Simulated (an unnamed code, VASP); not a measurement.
# HPbNO4: VASP and the unnamed code over several settings

```
H Pb N O
1.0
     4.19923    0.11117    0.16817
     1.91600    3.89132    0.12568
     1.76085    1.25259    6.37266
H Pb N O
1 1 1 4
Direct
  0.89145 0.68202 0.62796
  0.14426 0.92872 0.88352
  0.25670 0.28861 0.30171
  0.83108 0.65056 0.78405
  0.38694 0.22380 0.11295
  0.31104 0.03576 0.45856
  0.07726 0.60633 0.32275
```

The cell was built by a generator and needn't be a form met in nature.

Single points on this cell with VASP 6.6.1 and the unnamed code. Each row is one pair of runs. Alike in all rows: spin: off; k mesh: 7 × 7 × 5; smearing: fermi-dirac, width 0.05 eV; VASP's potentials, cutoff: VASP PAW PBE potentials, release 64 (H, Pb_d, N, O), 520 eV.

| level | unnamed code's potentials, cutoff | gap on the k mesh at the Fermi level (eV), VASP | gap on the k mesh at the Fermi level (eV), the unnamed code | least direct gap on the mesh (eV), VASP | least direct gap on the mesh (eV), the unnamed code | pressure (GPa), VASP | pressure (GPa), the unnamed code |
| --- | --- | --- | --- | --- | --- | --- | --- |
| PBE | unnamed-code PAW, 420 eV | 2.79 | ? | 2.81 | ? | 0.6 | ? |
| PBE | PseudoDojo standard (PBE files), 1143 eV | 2.79 | 2.79 | 2.81 | 2.82 | 0.6 | -0.1 |
| PBE | JTH PAW, 1800 eV | 2.79 | 2.81 | 2.81 | 2.83 | 0.6 | 0.0 |
| PBE | SPMS NC, 1034 eV | 2.79 | 2.79 | 2.81 | 2.81 | 0.6 | -0.1 |
| PBE | unnamed-code PAW earlier set, 1000 eV | 2.79 | 2.82 | 2.81 | 2.85 | 0.6 | -0.1 |
| PBE | unnamed-code NC, 1240 eV | 2.79 | 2.80 | 2.81 | 2.83 | 0.6 | 0.0 |

**Question.** Fill in what the unnamed code gave in row 1.

**Answer.** gap on the k mesh at the Fermi level (eV): 2.82; least direct gap on the mesh (eV): 2.84; pressure (GPa): 0.0.

Caveats: spin-orbit coupling is left out, which as a rule narrows the gap of such compounds by several tenths of an eV (some rows); the standard files for N, O and F lose accuracy on very short bonds (VASP); an odd mesh through Γ misses points on the zone boundary, where band edges often lie (VASP); odd divisions of the mesh miss points on the zone boundary, where band edges often lie, so the gap on the mesh can be too wide (unnamed code); the pressure holds a Pulay correction of +0.6 GPa for the finite cutoff (unnamed code); the pressure holds a Pulay correction of +0.3 GPa for the finite cutoff (unnamed code).

Wall times: PBE single point in the unnamed code (6 runs), 10 to 41 s each on 8 threads. They ran on various Arm Neoverse and Intel Xeon processors. The times give a sense of scale, and aren't a controlled comparison. The hosts were shared, so the times are rough. The unnamed code was a development build.
